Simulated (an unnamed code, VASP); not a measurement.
**Two plane-wave programs on Sr2PdS3**

Contents of POSCAR:

```
Sr2PdS3
1.0
    0.0000000000      3.9493775800      0.0000000000
    4.4241053700      0.0000000000      0.0000000000
    2.2120526800      1.9746892900     -7.1543471300
Sr Pd S
2 1 3
Direct
    0.3550000000      0.3550000000      0.2900000000
    0.6450000000      0.6450000000      0.7100000000
    0.0000000000      0.0000000000      0.0000000000
    0.0000000000      0.5000000000      0.0000000000
    0.1600000000      0.1600000000      0.6800000000
    0.8400000000      0.8400000000      0.3200000000
```

The input INCAR.step1:

```
ALGO     = Normal         # electronic algorithm
EDIFF    = 1E-4           # SCF threshold, eV
ENCUT    = 520            # plane-wave cutoff, eV
GGA      = PE             # functional
ISMEAR   = -1             # smearing method
ISPIN    = 2              # spin polarisation
LASPH    = True           # aspherical terms in the spheres
LCHARG   = False          # write CHGCAR
LMAXMIX  = 4              # l up to which the mixer works
LREAL    = False          # projectors in reciprocal space
LWAVE    = True           # write WAVECAR
MAGMOM   = 0 0 0 0 0 0    # initial moments
NBANDS   = 37             # bands
NELM     = 150            # most SCF steps
PREC     = Accurate       # precision mode
SIGMA    = 0.1            # smearing width, eV
```

The input INCAR.step2:

```
ALGO     = Normal         # electronic algorithm
EDIFF    = 1E-7           # SCF threshold, eV
ENCUT    = 520            # plane-wave cutoff, eV
ISIF     = 2              # what is computed and relaxed
ISMEAR   = -1             # smearing method
ISPIN    = 2              # spin polarisation
ISTART   = 1            
LASPH    = True           # aspherical terms in the spheres
LCHARG   = False          # write CHGCAR
LMAXMIX  = 4              # l up to which the mixer works
LMIXTAU  = True         
LORBIT   = 11             # projections on sites
LREAL    = False          # projectors in reciprocal space
LWAVE    = False          # write WAVECAR
MAGMOM   = 0 0 0 0 0 0    # initial moments
METAGGA  = R2SCAN         # meta-GGA
NBANDS   = 37             # bands
NELM     = 150            # most SCF steps
PREC     = Accurate       # precision mode
SIGMA    = 0.1            # smearing width, eV
```

File KPOINTS:

```
k-points
0
Gamma
  5 5 5
```

Input for the unnamed code:

```yaml
crystal:
  lattice:
    - [0.0, 3.94937758, 0.0]
    - [4.42410537, 0.0, 0.0]
    - [2.21205268, 1.97468929, -7.15434713]
  atoms:
    - { symbol: Sr, position: [0.355, 0.355, 0.29] }
    - { symbol: Sr, position: [0.645, 0.645, 0.71] }
    - { symbol: Pd, position: [0.0, 0.0, 0.0] }
    - { symbol: S, position: [0.0, 0.5, 0.0] }
    - { symbol: S, position: [0.16, 0.16, 0.68] }
    - { symbol: S, position: [0.84, 0.84, 0.32] }
  symmetry: { tolerance: 0.0003 }
kpoints:
  mp_grid: { grid: [5, 5, 5], shift: [0, 0, 0] }
magnetization:
  spin_polarized: true
scf:
  occupations: { method: fermi_dirac }
  lower_state_search: "off"
hamiltonian:
  pseudopotentials: { kind: paw }
  xc: r2scan
basis:
  ecutwfc: 500
output:
  forces: true
  stress: true
  eigenvalues: true
```

The cell was built by a generator and needn't be a form met in nature.

Alike in both runs: task single point; functional r2SCAN; k mesh 5 × 5 × 5; collinear spin.

|  | VASP | unnamed code |
| --- | --- | --- |
| version | VASP 6.6.1 | unnamed code |
| potentials or method | VASP PAW PBE potentials, release 64 (Sr_sv, Pd, S) | PAW plane waves |
| plane-wave cutoff (eV) | 520 | 500 |
| occupations | fermi-dirac, width 0.1 eV | fermi-dirac |
| valence electrons in the cell | 48 | 56 |

```csv
,VASP,unnamed code,unnamed code less VASP
gap on the k mesh at the Fermi level (eV),none,none,-
pressure (GPa),13.5,13.3,-0.20
largest component of the traceless stress (GPa),5.94,5.98,+0.033
rms of the force components (eV/Å),0.210,0.215,+0.0058
net moment per atom (μB),0.00,0.00,0.000
```

Atom by atom the forces differ by 0.006 eV/Å (rms over components). A gap of «none» marks a metal or a gap that the smearing closes. The two sets of potentials don't hold the same shells in valence. The unnamed code warned: «no_starting_moments».

Caveats: the PAW data sets were made with another functional, which shifts forces and pressure a little (VASP).

How long it took:

|  | unnamed code | VASP |
| --- | --- | --- |
| wall time | 46 s | not given |
| run on | 1 thread | 1 core |
| processor | Intel Xeon Platinum 8259CL (Skylake/Cascade Lake) | Intel Xeon Platinum 8488C (Sapphire Rapids) |
| launch command | `dft run input.yaml --threads 1 --pin off --max-ram 2560MiB --backend cpu --events-out ev --progress --plain --runs-dir out` | `mpirun -np 1 vasp_std > vasp.out` |

Each time is that of a single run on a host shared with other jobs, which can slow it. A time includes anything else that the run computed. The unnamed code was a development build. These times show the scale of the cost.
